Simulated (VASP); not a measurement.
These are PBEsol GGA, VASP's PBE PAW potentials (set 64) (plane waves; VASP) values and carry that method's errors. For the alloy's cell: Numerical set-up: 400 eV cut-off, 5×5×10 Γ-centred mesh, tetrahedra with Blöchl corrections, potentials Hg S Cd.

```json
[
 {"end member": "CdS (zinc blende)", "E (eV/atom)": "-3.4060", "V (Å³/atom)": "24.72", "gap (eV)": "1.01"},
 {"end member": "HgS (zinc blende)", "E (eV/atom)": "-2.6392", "V (Å³/atom)": "25.52", "gap (eV)": "0.00"}
]
```

An ordered cell with a fraction 0.75 of the second end member relaxes to

```yaml
crystal:
  lattice:
    - [0.00129, 5.87299, 5.86826]
    - [5.87299, 0.00129, 5.86826]
    - [2.93714, 2.93714, 0.00000]
  atoms:
    - { symbol: Hg, position: [0.99982, 0.99982, 0.00036] }
    - { symbol: Hg, position: [0.99966, 0.50035, 0.99999] }
    - { symbol: Hg, position: [0.50035, 0.99966, 0.99999] }
    - { symbol: S, position: [0.12492, 0.12492, 0.25015] }
    - { symbol: S, position: [0.12694, 0.62443, 0.24863] }
    - { symbol: S, position: [0.62443, 0.12694, 0.24863] }
    - { symbol: S, position: [0.62354, 0.62354, 0.25291] }
    - { symbol: Cd, position: [0.50033, 0.50033, 0.99934] }
```

Unless said otherwise, spin-orbit coupling is left out, though it shifts the bands of the heavy elements here.

Question: Estimate the mixing energy, the deviation from a linear volume and the gap.

Answer: Its energy is -2.8287 eV/atom, so the mixing energy is 2 meV/atom. The volume of 25.30 Å³/atom lies -0.1 % from the linear mean. The cell is without a gap at this level.
